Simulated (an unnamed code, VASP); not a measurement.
# Ag2Pd (Ag-Pd-Ag stack, (111) layers) in two plane-wave programs, part 2 of 2

Wanted: the spread between two codes on one cell, functional and k mesh. The cell is taken from a series of runs on this material, whose earlier steps may have relaxed, scaled, displaced or heated it; both programs get it as it stands.

VASP 6.6.1 and the unnamed code.

So far: Starting point; the unnamed code: zone-centre phonons, PBEsol.

## (3) VASP: zone-centre phonons, PBEsol

Level of this step: PBEsol; plane waves and PAW (Ag, Pd) (VASP).

The same cell, functional, mesh and smearing now go to VASP, with its own data sets.

Lines of VASP's logs that name or quote its potential files are left out.

File INCAR:

```
SYSTEM = Ag2Pd
PREC = Accurate
ENCUT = 500
EDIFF = 1E-08
NELM = 120
ISMEAR = 1
SIGMA = 0.2
LREAL = .FALSE.
ALGO = Normal
GGA = PS
NBANDS = 22
LASPH = .TRUE.
LORBIT = 11
LWAVE = .FALSE.
LCHARG = .FALSE.
ISIF = 2
IBRION = 8
GGA_COMPAT = .FALSE.
NELMDL = -8
KPAR = 2
```

File POSCAR:

```
Ag2Pd
1.0
    2.7690707875     -0.0000029061      0.0000000000
   -1.3845328770      2.3980870999      0.0000000000
    0.0000000000      0.0000000000     32.7835731424
Ag Pd
2 1
Direct
    1.0000000000      0.0000000000      0.1660305276
    0.6666666666      0.3333333334      0.3065168037
    0.3333333333      0.6666666667      0.2362736657
```

File KPOINTS:

```
Automatic mesh
0
Gamma
6 6 1
0 0 0
```

Potentials, in the order of the species: Ag and Pd (PBE family, release 64).

Command:

```
> mpirun -np 2 vasp_std
```

Numbers of over 12 decimals in the logs are rounded to 6 here.

The log of the run:

```text
[banner, memory and clock lines left out]
running    2 mpi-ranks, on    1 nodes
 distrk:  each k-point on    1 cores,    2 groups
 distr:  one band on    1 cores,    1 groups

 POSCAR found type information on POSCAR AgPd
 POSCAR found :  2 types and       3 ions
|                                                                             |
|               ----> ADVICE to this user running VASP <----                  |
|                                                                             |
|     You enforced a specific xc type in the INCAR file but a different       |
|     [... a line on the potential file left out ...]
|     I HOPE YOU KNOW WHAT YOU ARE DOING!                                     |
|                                                                             |

 LDA part: xc-table for (Slater+PW92), standard interpolation
 POSCAR, INCAR and KPOINTS ok, starting setup
 FFT: planning ... GRIDC
 FFT: planning ... GRID_SOFT
 FFT: planning ... GRID
 WAVECAR not read
 entering main loop
       N       E                     dE             d eps       ncg     rms          rms(c)
DAV:   1     0.202455923395E+03    0.20246E+03   -0.12690E+04   308   0.112E+03
DAV:   2    -0.476131576444E+01   -0.20722E+03   -0.19483E+03   380   0.243E+02
DAV:   3    -0.129977877187E+02   -0.82365E+01   -0.78861E+01   362   0.518E+01
DAV:   4    -0.131135857364E+02   -0.11580E+00   -0.11576E+00   386   0.633E+00
DAV:   5    -0.131153355457E+02   -0.17498E-02   -0.17498E-02   382   0.701E-01
DAV:   6    -0.131153979352E+02   -0.62390E-04   -0.62390E-04   410   0.123E-01
DAV:   7    -0.131154008845E+02   -0.29493E-05   -0.29493E-05   408   0.237E-02
DAV:   8    -0.131154010081E+02   -0.12364E-06   -0.12332E-06   346   0.420E-03    0.108E+01
DAV:   9    -0.121072915305E+02    0.10081E+01   -0.53474E+00   328   0.322E+01    0.762E+00
DAV:  10    -0.121438812965E+02   -0.36590E-01   -0.23497E+00   328   0.174E+01    0.444E+00
DAV:  11    -0.119453390291E+02    0.19854E+00   -0.99845E-01   326   0.145E+01    0.169E+00
DAV:  12    -0.119448135511E+02    0.52548E-03   -0.69033E-02   354   0.216E+00    0.599E-01
DAV:  13    -0.119361043808E+02    0.87092E-02   -0.28430E-02   340   0.175E+00    0.172E-01
DAV:  14    -0.119359773855E+02    0.12700E-03   -0.24874E-03   360   0.357E-01    0.130E-01
[...]
DAV:  24    -0.119363038531E+02   -0.43212E-05   -0.78483E-08   316   0.175E-03    0.320E-04
DAV:  25    -0.119363061072E+02   -0.22541E-05   -0.28084E-08   270   0.701E-04    0.257E-04
DAV:  26    -0.119363065873E+02   -0.48017E-06   -0.64083E-09   240   0.362E-04    0.114E-04
DAV:  27    -0.119363067671E+02   -0.17977E-06   -0.11166E-09   216   0.109E-04    0.340E-05
DAV:  28    -0.119363068735E+02   -0.10635E-06   -0.78821E-10   216   0.114E-04    0.242E-05
DAV:  29    -0.119363069104E+02   -0.36894E-07   -0.19434E-10   232   0.688E-05    0.338E-05
DAV:  30    -0.119363069355E+02   -0.25142E-07   -0.54365E-11   226   0.399E-05    0.246E-05
DAV:  31    -0.119363069446E+02   -0.91454E-08    0.26586E-13   208   0.308E-05
   1 F= -.11936307E+02 E0= -.11939986E+02  d E =0.110363E-01
 Linear response reoptimize wavefunctions to high precision
DAV:   1    -0.119363069476E+02   -0.29581E-08    0.17084E-11   196   0.285E-05
DAV:   2    -0.119363069476E+02    0.32742E-10    0.26033E-11   202   0.799E-06
 Linear response DOF=           4
 Linear response progress:
  Degree of freedom:   1/  4
       N       E                     dE             d eps       ncg     rms          rms(c)
RMM:   1    -0.282896629274E+00   -0.28290E+00   -0.19508E-01  1499   0.335E+00
RMM:   2    -0.282156829260E+00    0.73980E-03   -0.15706E-03  1320   0.303E-01    0.726E-02
RMM:   3    -0.281619241524E+00    0.53759E-03   -0.16130E-04  1332   0.758E-02    0.383E-02
RMM:   4    -0.281166294181E+00    0.45295E-03   -0.24801E-04  1394   0.880E-02    0.698E-03
RMM:   5    -0.281105800068E+00    0.60494E-04   -0.52661E-06  1389   0.148E-02    0.286E-03
RMM:   6    -0.281039816675E+00    0.65983E-04   -0.97180E-07  1413   0.540E-03    0.422E-04
RMM:   7    -0.281036224996E+00    0.35917E-05    0.15763E-07  1421   0.894E-04    0.120E-04
RMM:   8    -0.281034630160E+00    0.15948E-05   -0.22701E-08  1446   0.167E-04    0.454E-05
RMM:   9    -0.281033624874E+00    0.10053E-05   -0.33840E-09  1467   0.679E-05    0.175E-05
RMM:  10    -0.281033684936E+00   -0.60062E-07    0.10421E-08  1470   0.228E-05    0.848E-06
RMM:  11    -0.281033781756E+00   -0.96819E-07    0.18213E-09  1479   0.161E-05    0.255E-06
RMM:  12    -0.281033754373E+00    0.27383E-07    0.37268E-09  1488   0.619E-06    0.159E-06
RMM:  13    -0.281033761415E+00   -0.70420E-08    0.16206E-11  1238   0.357E-06    0.427E-07
 first order change of Fermi-energy   0.98061E-04
 force on displaced ion       1 direction 1 :  -0.693  -0.000  -0.000
 Linear response progress:
  Degree of freedom:   2/  4
       N       E                     dE             d eps       ncg     rms          rms(c)
RMM:   1    -0.349692226893E+00   -0.34969E+00   -0.21315E-01   542   0.350E+00
RMM:   2    -0.347813526383E+00    0.18787E-02   -0.25118E-03   463   0.364E-01    0.150E-01
RMM:   3    -0.347789017694E+00    0.24509E-04   -0.17867E-04   488   0.824E-02    0.950E-02
RMM:   4    -0.347915942275E+00   -0.12692E-03   -0.32156E-04   504   0.114E-01    0.500E-02
RMM:   5    -0.347937596600E+00   -0.21654E-04   -0.87289E-05   511   0.512E-02    0.926E-03
RMM:   6    -0.347887618023E+00    0.49979E-04   -0.53004E-06   494   0.137E-02    0.426E-03
RMM:   7    -0.347853656605E+00    0.33961E-04   -0.51398E-07   514   0.430E-03    0.176E-03
RMM:   8    -0.347842594770E+00    0.11062E-04   -0.17632E-07   510   0.240E-03    0.511E-04
RMM:   9    -0.347836236190E+00    0.63586E-05   -0.10193E-08   518   0.624E-04    0.170E-04
RMM:  10    -0.347835167974E+00    0.10682E-05   -0.56693E-09   532   0.265E-04    0.856E-05
RMM:  11    -0.347834946512E+00    0.22146E-06   -0.42083E-09   514   0.154E-04    0.567E-05
RMM:  12    -0.347836349188E+00   -0.14027E-05   -0.15537E-08   558   0.211E-04    0.302E-05
RMM:  13    -0.347836810179E+00   -0.46099E-06    0.18956E-08   554   0.856E-05    0.215E-05
RMM:  14    -0.347836869975E+00   -0.59796E-07   -0.96991E-09   554   0.589E-05    0.104E-05
RMM:  15    -0.347836960718E+00   -0.90743E-07   -0.99884E-09   536   0.259E-05    0.663E-06
RMM:  16    -0.347836920966E+00    0.39751E-07   -0.16845E-08   536   0.206E-05    0.334E-06
RMM:  17    -0.347836885702E+00    0.35265E-07   -0.91658E-11   526   0.129E-05    0.207E-06
RMM:  18    -0.347836903295E+00   -0.17594E-07   -0.42669E-09   493   0.831E-06    0.112E-06
RMM:  19    -0.347836898007E+00    0.52888E-08    0.53034E-10   453   0.505E-06    0.761E-07
 first order change of Fermi-energy  -0.23334E+00
 force on displaced ion       1 direction 3 :   0.000   0.000  -4.570
 Linear response progress:
  Degree of freedom:   3/  4
       N       E                     dE             d eps       ncg     rms          rms(c)
RMM:   1    -0.240928097701E+00   -0.24093E+00   -0.23295E-01   986   0.270E+00
RMM:   2    -0.240254782183E+00    0.67332E-03   -0.29100E-03   859   0.327E-01    0.791E-02
RMM:   3    -0.239886417833E+00    0.36836E-03   -0.14827E-04   859   0.653E-02    0.430E-02
RMM:   4    -0.239571637916E+00    0.31478E-03   -0.23470E-04   894   0.688E-02    0.110E-02
RMM:   5    -0.239509922675E+00    0.61715E-04   -0.80982E-06   886   0.171E-02    0.423E-03
RMM:   6    -0.239456064557E+00    0.53858E-04   -0.67535E-07   941   0.390E-03    0.163E-03
RMM:   7    -0.239455705465E+00    0.35909E-06    0.32899E-08   948   0.191E-03    0.192E-04
RMM:   8    -0.239454120613E+00    0.15849E-05    0.13587E-08   974   0.362E-04    0.162E-04
RMM:   9    -0.239452752611E+00    0.13680E-05    0.82543E-12   945   0.214E-04    0.141E-05
RMM:  10    -0.239452645388E+00    0.10722E-06   -0.33210E-10   970   0.468E-05    0.444E-06
RMM:  11    -0.239452618649E+00    0.26739E-07   -0.32645E-09   974   0.122E-05    0.147E-06
RMM:  12    -0.239452618165E+00    0.48339E-09   -0.96459E-09   870   0.429E-06    0.139E-06
 first order change of Fermi-energy   0.89902E-03
 force on displaced ion       3 direction 1 :  -1.433   0.000   0.000
 Linear response progress:
  Degree of freedom:   4/  4
       N       E                     dE             d eps       ncg     rms          rms(c)
RMM:   1    -0.312986031531E+00   -0.31299E+00   -0.25902E-01   603   0.295E+00
RMM:   2    -0.308151861021E+00    0.48342E-02   -0.41099E-03   472   0.406E-01    0.207E-01
RMM:   3    -0.308444513004E+00   -0.29265E-03   -0.30636E-04   496   0.901E-02    0.110E-01
RMM:   4    -0.308905116834E+00   -0.46060E-03   -0.21435E-04   508   0.796E-02    0.216E-02
RMM:   5    -0.308918163603E+00   -0.13047E-04   -0.96159E-06   516   0.155E-02    0.811E-03
RMM:   6    -0.308868073690E+00    0.50090E-04   -0.24959E-06   509   0.615E-03    0.611E-03
RMM:   7    -0.308821886017E+00    0.46188E-04   -0.15621E-06   512   0.677E-03    0.512E-04
RMM:   8    -0.308819039783E+00    0.28462E-05   -0.10052E-07   515   0.100E-03    0.377E-04
RMM:   9    -0.308816246739E+00    0.27930E-05   -0.40849E-08   521   0.483E-04    0.159E-04
RMM:  10    -0.308814622135E+00    0.16246E-05   -0.25275E-08   533   0.272E-04    0.112E-04
RMM:  11    -0.308814192869E+00    0.42927E-06   -0.46744E-08   543   0.280E-04    0.644E-05
RMM:  12    -0.308814984102E+00   -0.79123E-06   -0.90202E-08   560   0.206E-04    0.366E-05
RMM:  13    -0.308815221338E+00   -0.23724E-06   -0.24225E-07   552   0.121E-04    0.248E-05
RMM:  14    -0.308814954771E+00    0.26657E-06   -0.27197E-07   558   0.103E-04    0.128E-05
RMM:  15    -0.308814974314E+00   -0.19543E-07   -0.34556E-07   554   0.365E-05    0.734E-06
RMM:  16    -0.308815054944E+00   -0.80630E-07   -0.85798E-08   542   0.266E-05    0.418E-06
RMM:  17    -0.308815010742E+00    0.44203E-07   -0.19427E-07   515   0.152E-05    0.971E-07
RMM:  18    -0.308815022004E+00   -0.11262E-07   -0.40682E-08   467   0.494E-06    0.579E-07
RMM:  19    -0.308815026545E+00   -0.45413E-08   -0.33982E-09   438   0.385E-06    0.232E-07
 first order change of Fermi-energy   0.13117E-02
 force on displaced ion       3 direction 3 :   0.000  -0.000  -8.464
 Linear response finished
```

Hardware: 2 MPI ranks of Intel Xeon 6975P-C (Granite Rapids), shared host.

OUTCAR, selected parts (step 3):

```text
ion  position               nearest neighbor table
   1  0.000  0.000  0.166-   3 2.80   3 2.80   3 2.80
   2  0.667  0.333  0.307-   3 2.80   3 2.80   3 2.80
   3  0.333  0.667  0.236-   2 2.80   2 2.80   2 2.80   1 2.80   1 2.80   1 2.80

  LATTYP: Found a hexagonal cell.
 ALAT       =     2.7690707875
 C/A-ratio  =    11.8391964880

 Subroutine GETGRP returns: Found 12 space group operations
 (whereof  6 operations were pure point group operations)

The static configuration has the point symmetry C_3v.
 The point group associated with its full space group is D_3d.

 Found      7 irreducible k-points:

   k-points           NKPTS =      7   k-points in BZ     NKDIM =      7   number of bands    NBANDS=     22

   dimension x,y,z NGX =    20 NGY =   20 NGZ =  240
   dimension x,y,z NGXF=    40 NGYF=   40 NGZF=  480

   ENCUT  =  500.0 eV  36.75 Ry    6.06 a.u.   5.05  5.05 59.77*2*pi/ulx,y,z

   NELECT =      32.0000    total number of electrons

 k-points in reciprocal lattice and weights: Automatic mesh
   0.00000000  0.00000000  0.00000000       0.028
   0.16666667  0.00000000  0.00000000       0.167
   0.33333333  0.00000000  0.00000000       0.167
   0.50000000 -0.00000000  0.00000000       0.083
   0.16666667  0.16666667  0.00000000       0.167
   0.33333333  0.16666667  0.00000000       0.333
   0.33333333  0.33333333  0.00000000       0.056

 average (electrostatic) potential at core
       1 -80.2603       2 -80.2603       3 -81.3873

  Total       -0.0854505     -0.0854505     -0.0025759      0.0000000      0.0000000     -0.0000000
  in kB       -0.6288833     -0.6288833     -0.0189578      0.0000000      0.0000000     -0.0000000
  external PRESSURE =      -0.4255748 kB  Pullay stress =       0.0000000 kB

  energy-cutoff  :      500.00
  volume of cell :      217.70
      direct lattice vectors                 reciprocal lattice vectors
     2.769070788 -0.000002906  0.000000000     0.361132193  0.208499263  0.000000000
    -1.384532877  2.398087100  0.000000000     0.000000438  0.416999285  0.000000000
     0.000000000  0.000000000 32.783573142     0.000000000  0.000000000  0.030503081

 POSITION                                       TOTAL-FORCE (eV/Angst)
 -----------------------------------------------------------------------------------
      0.00000      0.00000      5.44307         0.000000      0.000000     -0.002817
      1.38454      0.79936     10.04872        -0.000000     -0.000000      0.002817
      0.00000      1.59872      7.74590         0.000000      0.000000      0.000000
 -----------------------------------------------------------------------------------
    total drift:                                0.000000     -0.000000      0.000150

 Eigenvectors and eigenvalues of the dynamical matrix
 ----------------------------------------------------

   1 f  =    5.390151 THz    33.867315 2PiTHz  179.796069 cm-1    22.291861 meV
             X         Y         Z           dx          dy          dz
      0.000000  0.000000  5.443074     0.000000   -0.000000   -0.406772
      1.384536  0.799360 10.048716     0.000000   -0.000000   -0.406772
      0.000002  1.598724  7.745895    -0.000000    0.000000    0.817969

   2 f  =    3.330880 THz    20.928533 2PiTHz  111.106181 cm-1    13.775405 meV
             X         Y         Z           dx          dy          dz
      0.000000  0.000000  5.443074    -0.000000    0.000000    0.707107
      1.384536  0.799360 10.048716    -0.000000   -0.000000   -0.707107
      0.000002  1.598724  7.745895     0.000000   -0.000000    0.000000

   3 f  =    2.207560 THz    13.870511 2PiTHz   73.636289 cm-1     9.129732 meV
             X         Y         Z           dx          dy          dz
      0.000000  0.000000  5.443074     0.330753   -0.230164   -0.000000
      1.384536  0.799360 10.048716     0.330753   -0.230164   -0.000000
      0.000002  1.598724  7.745895    -0.674497    0.469369   -0.000000

   4 f  =    2.207560 THz    13.870511 2PiTHz   73.636289 cm-1     9.129732 meV
             X         Y         Z           dx          dy          dz
      0.000000  0.000000  5.443074     0.230164    0.330753    0.000000
      1.384536  0.799360 10.048716     0.230164    0.330753    0.000000
      0.000002  1.598724  7.745895    -0.469369   -0.674497    0.000000

   5 f  =    1.248102 THz     7.842056 2PiTHz   41.632203 cm-1     5.161733 meV
             X         Y         Z           dx          dy          dz
      0.000000  0.000000  5.443074    -0.580419    0.403874    0.000000
      1.384536  0.799360 10.048716     0.580419   -0.403874   -0.000000
      0.000002  1.598724  7.745895     0.000000    0.000000   -0.000000

   6 f  =    1.248102 THz     7.842056 2PiTHz   41.632203 cm-1     5.161733 meV
             X         Y         Z           dx          dy          dz
      0.000000  0.000000  5.443074     0.403874    0.580419   -0.000000
      1.384536  0.799360 10.048716    -0.403874   -0.580419    0.000000
      0.000002  1.598724  7.745895    -0.000000    0.000000   -0.000000

   7 f/i=    0.003379 THz     0.021231 2PiTHz    0.112713 cm-1     0.013975 meV
             X         Y         Z           dx          dy          dz
      0.000000  0.000000  5.443074     0.000000    0.000000   -0.578391
      1.384536  0.799360 10.048716     0.000000    0.000000   -0.578391
      0.000002  1.598724  7.745895     0.000000    0.000000   -0.575262

   8 f/i=    0.013149 THz     0.082617 2PiTHz    0.438598 cm-1     0.054379 meV
             X         Y         Z           dx          dy          dz
      0.000000  0.000000  5.443074    -0.497344   -0.300459   -0.000000
      1.384536  0.799360 10.048716    -0.497344   -0.300459   -0.000000
      0.000002  1.598724  7.745895    -0.487765   -0.294672   -0.000000

   9 f/i=    0.013149 THz     0.082617 2PiTHz    0.438598 cm-1     0.054379 meV
             X         Y         Z           dx          dy          dz
      0.000000  0.000000  5.443074     0.300459   -0.497344   -0.000000
      1.384536  0.799360 10.048716     0.300459   -0.497344   -0.000000
      0.000002  1.598724  7.745895     0.294672   -0.487765   -0.000000

 ELASTIC MODULI CONTR FROM IONIC RELAXATION (kBar)
 Direction    XX          YY          ZZ          XY          YZ          ZX
 --------------------------------------------------------------------------------
 XX         -74.0695    -40.9385   -148.5409      0.0000     23.8884      0.0001
 YY         -40.9385    -74.0695   -148.5409      0.0000    -23.8884     -0.0001
 ZZ        -148.5409   -148.5409   -383.7019      0.0000     -0.0000      0.0000
 XY           0.0000      0.0000      0.0000    -16.5655     -0.0001     20.6514
 YZ          23.8884    -23.8884     -0.0000     -0.0001    -34.4486      0.0000
 ZX           0.0001     -0.0001      0.0000     20.6514      0.0000    -25.7450
 --------------------------------------------------------------------------------
```

## (4) Differences

Known differences besides the potentials themselves: the unnamed code cuts the interaction across the vacuum, VASP repeats the sheet without a dipole correction; VASP's run holds the zone centre alone; the data sets hold 56 valence electrons in the unnamed code (on its default PAW (the set named soft_2) files) and 32 in VASP; the cutoff is 420 eV in the unnamed code and 500 eV in VASP; the unnamed code makes its cores anew for this functional, VASP keeps those of its PBE data sets. Total energies have different zeros and are not compared.

Both answers:

| quantity | unnamed code | VASP | difference |
| --- | --- | --- | --- |
| optical mode 1 to 2 (cm⁻¹) | 43.7 | 41.6 | +2.0 |
| optical mode 3 to 4 (cm⁻¹) | 74.2 | 73.6 | +0.77 % |
| optical mode 5 (cm⁻¹) | 111.5 | 111.1 | +0.34 % |
| optical mode 6 (cm⁻¹) | 180.8 | 179.8 | +0.54 % |

Modes are paired by rising frequency, not by their patterns, so a pair may set unlike modes beside each other; they are those without the splitting of longitudinal modes. Where the cell holds vacuum, a pressure given here is an average over it and none of the material.

## (5) What came out

| Quantity | Value |
| --- | --- |
| r.m.s. difference of the optical zone-centre modes, each program's sorted by frequency (zone-centre phonons, PBEsol) | 1.3 cm⁻¹ |
| difference in optical mode 3 to 4 (zone-centre phonons, PBEsol) | +0.8 % |

**Reading.** The r.m.s. difference of the optical zone-centre modes, each program's sorted by frequency is 1.3 cm⁻¹ (zone-centre phonons, PBEsol). The data sets hold unlike numbers of valence electrons (56 in the unnamed code and 32 in VASP), so part of the differences may come from the potentials. Among the rows given in per cent, the largest difference of the zone-centre phonons, PBEsol pair is in optical mode 3 to 4, +0.8 %. How closely two codes agree says nothing of how well the functional describes the real material.

[Lines on the potential files, build, host, timing and source positions are cut from VASP's logs without a mark.]

[Logs are printed without paths, hosts, clocks, repeated set-up lines and the standing remarks that a program may print on its own settings, such as how far it seeks lower states.]

[Hosts, paths, dates, database ids (printed as entryN), source tags and the programs' standing remarks are cut or masked in the printed files.]

[VASP runs that did not converge can be left out without a line of their own.]
